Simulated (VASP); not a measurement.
Here is the system:

```
Er
1.0
    1.78000    -3.08305     0.00000
    1.78000     3.08305     0.00000
    0.00000     0.00000     5.59000
Er
2
Direct
  0.33333   0.66667   0.25000
  0.66667   0.33333   0.75000
```
Starting moments (μB, in the order of the record's atoms Er Er): 3.0 3.0.

The numbers are results of PBE GGA, VASP's PBE PAW potentials (set 64) (plane waves; VASP), not measurements. Numerical set-up: 300 eV cut-off, 7×7×4 Γ-centred mesh, Fermi-Dirac smearing of 0.10 eV, potentials Er.

At this cut-off the stress carries a Pulay error, which pulls relaxed volumes low. Energy and stress use the plane-wave basis of the starting cell.

Q: The ions, cell shape and volume are relaxed. Which structure does the run end with?

A: 
```
Er
1.0
    1.78573    -3.09298     0.00000
    1.78573     3.09298     0.00000
    0.00000     0.00000     5.69113
Er
2
Direct
  0.33333   0.66667   0.25000
  0.66667   0.33333   0.75000
```
Space group P6_3/mmc (194), at a tolerance of 0.03 Å. The cell ends with 5.14 μB, on the sites 2.47 2.47 μB. This is a ferromagnetic run with the 4f electrons in the valence, without a Hubbard U or spin–orbit coupling, a treatment that is unreliable for open 4f shells; other magnetic orders and 4f states weren't tried.

Q: How do energy and volume change from the first to the last step?

A: The energy (σ→0) changes by +12.2 meV/atom and the volume by +2.5 %, in 6 ionic steps. The rise doesn't mean that the starting cell is the more stable one: forces and stress follow the free energy with its smearing entropy, not E(σ→0), and that entropy term is large here (0.43 eV per cell at the end). A change of the 4f state between steps 1 and 2 isn't ruled out either.

```json
[
 {"step": "1", "E(σ→0) (eV)": "-9.9921", "max force (eV/Å)": "0.000", "pressure (GPa)": "1.20", "volume (Å³)": "61.35"},
 {"step": "2", "E(σ→0) (eV)": "-9.9669", "max force (eV/Å)": "0.000", "pressure (GPa)": "-0.49", "volume (Å³)": "63.42"},
 {"step": "3", "E(σ→0) (eV)": "-9.9679", "max force (eV/Å)": "0.000", "pressure (GPa)": "-0.03", "volume (Å³)": "62.94"},
 {"step": "4", "E(σ→0) (eV)": "-9.9679", "max force (eV/Å)": "0.000", "pressure (GPa)": "-0.15", "volume (Å³)": "63.01"},
 {"step": "5", "E(σ→0) (eV)": "-9.9677", "max force (eV/Å)": "0.000", "pressure (GPa)": "-0.05", "volume (Å³)": "62.98"},
 {"step": "6", "E(σ→0) (eV)": "-9.9677", "max force (eV/Å)": "0.000", "pressure (GPa)": "0.04", "volume (Å³)": "62.87"}
]
```

The structure is a typed Er crystal. This run relaxes it. Symmetry was kept, so distortions that lower it aren't found. The run is one of a series of settings (EDIFFG = -0.01, IBRION = 2, ISIF = 3, NSW = 50 against the base run), some of them coarse on purpose.
